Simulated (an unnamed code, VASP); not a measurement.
# ZrSe2 (1T-ZrSe2 monolayer) in two plane-wave programs, part 2 of 2

Aim: how closely do two programs agree when they are given the same cell, functional and k mesh?

VASP 6.6.1 and the unnamed code.

So far: The starting structure; the unnamed code: band structure, PBE with D3(BJ), spin-orbit coupling; VASP: band structure, PBE with D3(BJ), spin-orbit coupling.

**3. VASP: band structure, PBE with D3(BJ), spin-orbit coupling (continued)**

Level of this step: PBE with D3(BJ), spin-orbit coupling; plane waves and PAW (Zr_sv, Se) (VASP).

Numbers of over 12 decimals in the logs are rounded to 6 here.

From OUTCAR (step 3):

```text
ion  position               nearest neighbor table
   1  0.000  0.000  0.500-   2 2.69   3 2.69   2 2.69   3 2.69   3 2.69   2 2.69
   2  0.333  0.667  0.427-   1 2.69   1 2.69   1 2.69
   3  0.667  0.333  0.573-   1 2.69   1 2.69   1 2.69

  LATTYP: Found a hexagonal cell.
 ALAT       =     3.7511859214
 C/A-ratio  =     5.8648119451

 Subroutine GETGRP returns: Found 12 space group operations
 (whereof 12 operations were pure point group operations)

The static configuration has the point symmetry D_3d.

 Found     12 irreducible k-points:

   k-points           NKPTS =     12   k-points in BZ     NKDIM =     12   number of bands    NBANDS=     36

   dimension x,y,z NGX =    18 NGY =   18 NGZ =  108
   dimension x,y,z NGXF=    36 NGYF=   36 NGZF=  216

   ENCUT  =  350.0 eV  25.72 Ry    5.07 a.u.   5.72  5.72 33.56*2*pi/ulx,y,z

   NELECT =      24.0000    total number of electrons

 k-points in reciprocal lattice and weights: Automatic mesh
   0.00000000  0.00000000  0.00000000       0.012
   0.11111111  0.00000000  0.00000000       0.074
   0.22222222  0.00000000  0.00000000       0.074
   0.33333333  0.00000000  0.00000000       0.074
   0.44444444  0.00000000  0.00000000       0.074
   0.11111111  0.11111111  0.00000000       0.074
   0.22222222  0.11111111  0.00000000       0.148
   0.33333333  0.11111111  0.00000000       0.148
   0.44444444  0.11111111  0.00000000       0.074
   0.22222222  0.22222222  0.00000000       0.074
   0.33333333  0.22222222  0.00000000       0.148
   0.33333333  0.33333333  0.00000000       0.025

 dipolmoment           0.000000      0.000000     -0.000000 electrons x Angstroem

 average (electrostatic) potential at core
       1 -87.1126       2 -60.2957       3 -60.2957

 E-fermi :  -2.4259

 k-point     1 :       0.0000    0.0000    0.0000
  band No.  band energies     occupation
    ...
     20      -3.9962      1.00000
     21      -2.8223      1.00000
     22      -2.8223      1.00000
     23      -2.5364      1.00000
     24      -2.5364      1.00000
     25      -1.6070      0.00000
     26      -1.6070      0.00000
     27      -1.5987      0.00000
     28      -1.5987      0.00000
     29      -1.0851      0.00000
    ...

 k-point     2 :       0.1111    0.0000    0.0000
  band No.  band energies     occupation
    ...
     20      -3.8014      1.00000
     21      -3.5324      1.00000
     22      -3.5324      1.00000
     23      -3.0652      1.00000
     24      -3.0652      1.00000
     25      -1.5584      0.00000
     26      -1.5584      0.00000
     27      -1.1539      0.00000
     28      -1.1539      0.00000
     29      -0.8028      0.00000
    ...

 k-point     3 :       0.2222    0.0000    0.0000
  band No.  band energies     occupation
    ...
     20      -5.0042      1.00000
     21      -3.6682      1.00000
     22      -3.6682      1.00000
     23      -3.4428      1.00000
     24      -3.4428      1.00000
     25      -1.8356      0.00000
     26      -1.8356      0.00000
     27      -0.5849      0.00000
     28      -0.5849      0.00000
     29      -0.3651      0.00000
    ...

 Edisp (eV)   -0.82042

  Total      -0.00479    -0.00479    -0.10925     0.00000    -0.00000     0.00000
  in kB      -0.02861    -0.02861    -0.65292     0.00000    -0.00000     0.00000
  external pressure =       -0.24 kB  Pullay stress =        0.00 kB

  energy-cutoff  :      350.00
  volume of cell :      268.10
      direct lattice vectors                 reciprocal lattice vectors
     3.751185921  0.000000000  0.000000000     0.266582361  0.153911398  0.000000000
    -1.875592961  3.248622302  0.000000000     0.000000000  0.307822796  0.000000000
     0.000000000  0.000000000 22.000000000     0.000000000  0.000000000  0.045454545

 POSITION                                       TOTAL-FORCE (eV/Angst)
 -----------------------------------------------------------------------------------
      0.00000      0.00000     11.00000         0.000000      0.000000      0.000000
     -0.00000      2.16575      9.40294         0.000000     -0.000000     -0.007294
      1.87559      1.08287     12.59706        -0.000000      0.000000      0.007294
 -----------------------------------------------------------------------------------
    total drift:                                0.000000      0.000000      0.000000

  FREE ENERGIE OF THE ION-ELECTRON SYSTEM (eV)
  ---------------------------------------------------
  free  energy   TOTEN  =       -20.5085119663 eV

  energy  without entropy=      -20.5085119657  energy(sigma->0) =      -20.50851197

 vacuum level on the upper side and lower side of the slab         2.682         2.682

 Spin-Orbit-Coupling matrix elements
 Ion:    1  E_soc:     -0.1406603
 Ion:    2  E_soc:     -0.0393787
 Ion:    3  E_soc:     -0.0393787

[... 3 further parts left out ...]
```

**4. Side by side**

Known differences besides the PAW data sets themselves: spin-orbit coupling enters by fully relativistic files in the unnamed code and inside the spheres in VASP; the data sets hold 44 valence electrons in the unnamed code (fully relativistic PAW (standard-fr) files) and 24 in VASP; the cutoff is 420 eV in the unnamed code and 350 eV in VASP (PREC = Normal). Total energies have different zeros and are not compared.

Compared:

| quantity | unnamed code | VASP | difference |
| --- | --- | --- | --- |
| gap over the path points (eV) | 0.206 | 0.204 | +0.002 |

Levels at points of the path, from each program's valence-band top (eV; 8 filled, then empty):

| k (reciprocal lattice) | unnamed code | VASP |
| --- | --- | --- |
| 0.000 0.000 0.000 | -2.60 -2.60 -1.46 -1.46 -0.29 -0.29 0.00 0.00 0.93 0.93 0.94 0.94 1.45 1.45 | -2.60 -2.60 -1.46 -1.46 -0.29 -0.29 0.00 0.00 0.93 0.93 0.94 0.94 1.45 1.45 |
| 0.038 0.000 0.000 | -2.62 -2.62 -1.41 -1.41 -0.40 -0.40 -0.12 -0.12 0.98 0.98 1.01 1.01 1.49 1.49 | -2.62 -2.62 -1.41 -1.41 -0.39 -0.39 -0.12 -0.12 0.97 0.97 1.01 1.01 1.49 1.49 |
| 0.077 0.000 0.000 | -2.62 -2.62 -1.30 -1.30 -0.70 -0.70 -0.34 -0.34 1.01 1.01 1.19 1.19 1.60 1.60 | -2.62 -2.62 -1.30 -1.30 -0.69 -0.69 -0.34 -0.34 1.00 1.00 1.19 1.19 1.60 1.60 |
| 0.154 0.000 0.000 | -2.56 -2.56 -1.68 -1.68 -1.02 -1.02 -0.73 -0.73 0.90 0.90 1.63 1.63 1.91 1.91 | -2.56 -2.56 -1.68 -1.68 -1.02 -1.02 -0.73 -0.73 0.90 0.90 1.62 1.62 1.91 1.91 |
| 0.192 0.000 0.000 | -2.53 -2.53 -2.15 -2.15 -1.06 -1.06 -0.84 -0.84 0.80 0.80 1.82 1.82 2.06 2.06 | -2.53 -2.53 -2.15 -2.15 -1.06 -1.06 -0.84 -0.84 0.79 0.79 1.82 1.82 2.06 2.06 |
| 0.269 0.000 0.000 | -2.92 -2.92 -2.50 -2.50 -1.26 -1.26 -1.03 -1.03 0.56 0.56 2.12 2.12 2.33 2.33 | -2.92 -2.92 -2.50 -2.50 -1.26 -1.26 -1.03 -1.03 0.56 0.56 2.12 2.12 2.33 2.33 |
| 0.308 0.000 0.000 | -3.02 -3.02 -2.51 -2.51 -1.38 -1.38 -1.14 -1.14 0.46 0.46 2.23 2.23 2.46 2.46 | -3.02 -3.02 -2.51 -2.51 -1.38 -1.38 -1.14 -1.14 0.45 0.45 2.23 2.23 2.46 2.46 |
| 0.346 0.000 0.000 | -2.93 -2.93 -2.54 -2.54 -1.53 -1.53 -1.19 -1.19 0.37 0.37 2.32 2.32 2.58 2.58 | -2.93 -2.93 -2.54 -2.54 -1.53 -1.53 -1.19 -1.19 0.37 0.37 2.32 2.32 2.58 2.58 |
| 0.423 0.000 0.000 | -2.81 -2.81 -2.59 -2.59 -1.76 -1.76 -1.20 -1.20 0.25 0.25 2.44 2.44 2.80 2.80 | -2.81 -2.81 -2.59 -2.59 -1.76 -1.76 -1.20 -1.20 0.25 0.25 2.44 2.44 2.80 2.80 |
| 0.462 0.000 0.000 | -2.83 -2.83 -2.61 -2.61 -1.78 -1.78 -1.19 -1.19 0.22 0.22 2.48 2.48 2.87 2.87 | -2.83 -2.83 -2.61 -2.61 -1.78 -1.78 -1.19 -1.19 0.22 0.22 2.48 2.48 2.87 2.87 |

At this near-relaxed geometry the largest component of a force difference is 26 meV/Å. Among the levels compared (up to four filled and three empty ones at each point), filled levels agree within 4 meV and empty ones within 4 meV.

**5. Looking for the cause**

The difference is large enough to ask for its cause, so further runs change the set-up of one program at a time, as the table lists.

| run | r.m.s. force difference (meV/Å) |
| --- | --- |
| as above | 12 |
| unnamed code's larger PAW set (cutoff 580 eV) | 11 |
| norm-conserving potentials (cutoff 1170 eV) | 6.7 |

Wall times of the further runs, in the table's order: the unnamed code 69 s and the unnamed code 2.1 min, on 4 threads of Arm Neoverse V1, shared host.

**6. What came out**

* r.m.s. force difference (band structure, PBE with D3(BJ), spin-orbit coupling): 12 meV/Å

**Reading.** The r.m.s. force difference is 12 meV/Å (band structure, PBE with D3(BJ), spin-orbit coupling), at about the 12 meV/Å picked in this series as the mark of a large difference. For band structure, PBE with D3(BJ), spin-orbit coupling: norm-conserving potentials (cutoff 1170 eV) cuts the r.m.s. force difference from 12 to 6.7 meV/Å; whether that points to the cause isn't shown, since only the unnamed code's side was varied. 6 further runs on this material are not shown. How closely two codes agree says nothing of how well the functional describes the real material.

[Lines on the potential files, build, host, timing and source positions are cut from VASP's logs without a mark.]

[Logs are printed without paths, hosts, clocks, repeated set-up lines and the standing remarks that a program may print on its own settings, such as how far it seeks lower states.]

[Hosts, paths, dates, database ids (printed as entryN), source tags and the programs' standing remarks are cut or masked in the printed files.]
